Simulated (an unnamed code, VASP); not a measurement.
**HfTe2: VASP beside the unnamed code**

```
Hf Te
1.0
     3.90474    0.00000    0.00000
    -1.95237    3.38161    0.00000
     0.00000    0.00000   32.00000
Hf Te
1 2
Direct
  0.00000 0.00000 0.50000
  0.33333 0.66667 0.55609
  0.66667 0.33333 0.44391
```

The cell was built by a generator and needn't be a form met in nature.

Alike in both runs: functional PBE; dispersion D3(BJ); k mesh 12 × 12 × 1; occupations gaussian, width 0.1 eV; no spin polarisation.

The unnamed code relaxed the structure, and its values are those at the end. VASP's run is a single point on that final structure, the one shown.

|  | VASP | unnamed code |
| --- | --- | --- |
| version | VASP 6.6.1 | unnamed code |
| potentials or method | VASP PAW PBE potentials, release 64 (Hf_pv, Te) | scalar-relativistic, plane waves, PAW |
| plane-wave cutoff (eV) | 520 | 420 |
| valence electrons in the cell | 22 | 58 |

```tsv
	VASP	unnamed code	unnamed code less VASP
gap on the k mesh at the Fermi level (eV)	none	none	-
rms of the force components (eV/Å)	0.011	0.000	-0.0112
```

A gap of «none» marks a metal or a gap that the smearing closes. The functional is the same, so the differences come from potentials, cutoffs and numerics. The two sets of potentials don't hold the same shells in valence.

The runs have no spin-orbit coupling, so splittings on Hf, Te are missing.
